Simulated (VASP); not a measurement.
VASP runs on KCl (rock salt) share one base input (PBE GGA, plane waves, VASP's PBE PAW potentials (set 64)) and change the settings named in each case.

**KPOINTS**
```
K-points
0
Gamma
7 7 7
```

INCAR:
```
SYSTEM = KCl
PREC = Accurate
ENCUT = 400
EDIFF = 1E-6
NELM = 100
ALGO = Normal
LREAL = .FALSE.
LASPH = .TRUE.
ISMEAR = 0
SIGMA = 0.05
GGA = PE
LWAVE = .FALSE.
LCHARG = .FALSE.
ISIF = 2
```

POSCAR:
```
KCl
4.5366560
  0.0000000000   0.7071067324   0.7071067324
  0.7071067324   0.0000000000   0.7071067324
  0.7071067324   0.7071067324   0.0000000000
K Cl
1 1
Cartesian
  0.0000000000   0.0000000000   0.0000000000
  0.7071067324   0.7071067324   0.7071067324
```

POTCAR, in this order: K_sv Cl (PBE.64 set). Program: vasp_std.

```json
[
 {"change": "base run", "E(σ→0) (eV/atom)": "-3.4052", "−TS (eV)": "0.0000"},
 {"change": "NELECT = 15.5", "E(σ→0) (eV/atom)": "___", "−TS (eV)": "___"},
 {"change": "NELECT = 15.9", "E(σ→0) (eV/atom)": "-3.2971", "−TS (eV)": "-0.0030"},
 {"change": "NELECT = 15.98", "E(σ→0) (eV/atom)": "-3.3844", "−TS (eV)": "-0.0010"},
 {"change": "NELECT = 16.02", "E(σ→0) (eV/atom)": "-3.3729", "−TS (eV)": "-0.0006"},
 {"change": "NELECT = 16.1", "E(σ→0) (eV/atom)": "___", "−TS (eV)": "-0.0006"},
 {"change": "NELECT = 16.5", "E(σ→0) (eV/atom)": "-2.4365", "−TS (eV)": "-0.0010"}
]
```

Q: What belongs in the gaps?

A: 
- NELECT = 16.1, E(σ→0) (eV/atom): -3.2358
- NELECT = 15.5, E(σ→0) (eV/atom): -2.7827
- NELECT = 15.5, −TS (eV): -0.0105

Charged cells carry a uniform compensating background.

Left out are runs that ran out of time, are held back, or changed the cell or the kind of run, fixed moments of cells without a moment, rows past the twelfth, gaps on odd meshes, pressures of charged cells and columns that move by less than the noise.

The compound is KCl in the rock salt structure. The cell was not relaxed at this level.
